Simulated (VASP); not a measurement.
The system is CrTe2.

```
Cr Te
1.0
     3.81000    0.00000    0.00000
    -1.90500    3.29956    0.00000
     0.00000    0.00000    6.13000
Cr Te
1 2
Direct
  0.00000 0.00000 0.00000
  0.33333 0.66667 0.25300
  0.66667 0.33333 0.74700
```

The cell was built by a generator and isn't the measured one.

Base run:

```yaml
Program: VASP 6.6.1
Functional: PBE
Potentials_or_basis: VASP PAW PBE potentials, release 64 (Cr_pv, Te)
Cutoff: 520 eV
k_mesh: 12 × 12 × 8
Occupations: fermi-dirac, width 0.05 eV
Spin: collinear spin, ferromagnetic start
Starting_moments: "[3.0, 0.0, 0.0] μB"
Hubbard_terms: Cr d U = 2 eV
```

Its results: pressure 2.9 GPa; net moment 2.66 μB per cell; site moments Cr +3.10; Te -0.21 μB; largest force 0.234 eV/Å.

The run is repeated on the same cell with these changes: functional from PBE to r2SCAN; hubbard terms from Cr d U = 2 eV to none. What comes out?

Pressure 1.6 GPa; net moment 2.56 μB per cell; site moments Cr +3.04; Te -0.23 μB; largest force 0.004 eV/Å.

Several settings changed at once, so the effect can't be laid on one alone.

Caveats: a cell with one magnetic atom can't hold antiferromagnetic order, which such compounds often take; this functional lacks dispersion, which binds the layers, so the pressure and a relaxed spacing across them are unreliable (some runs); the U is typed as a test and isn't derived for this compound (some runs); the PAW data sets were made with another functional, which shifts forces and pressure a little (some runs).

Wall times with 3 atoms in the input: PBE+U band structure, 5.2 min; r2SCAN band structure, 26 min. They ran on one MPI rank of Intel Xeon 6975P-C (Granite Rapids). Launch command: `mpirun -np 1 vasp_std > vasp.out`. Each time covers all that its run computed. The hosts were shared with other jobs, which can slow a run.
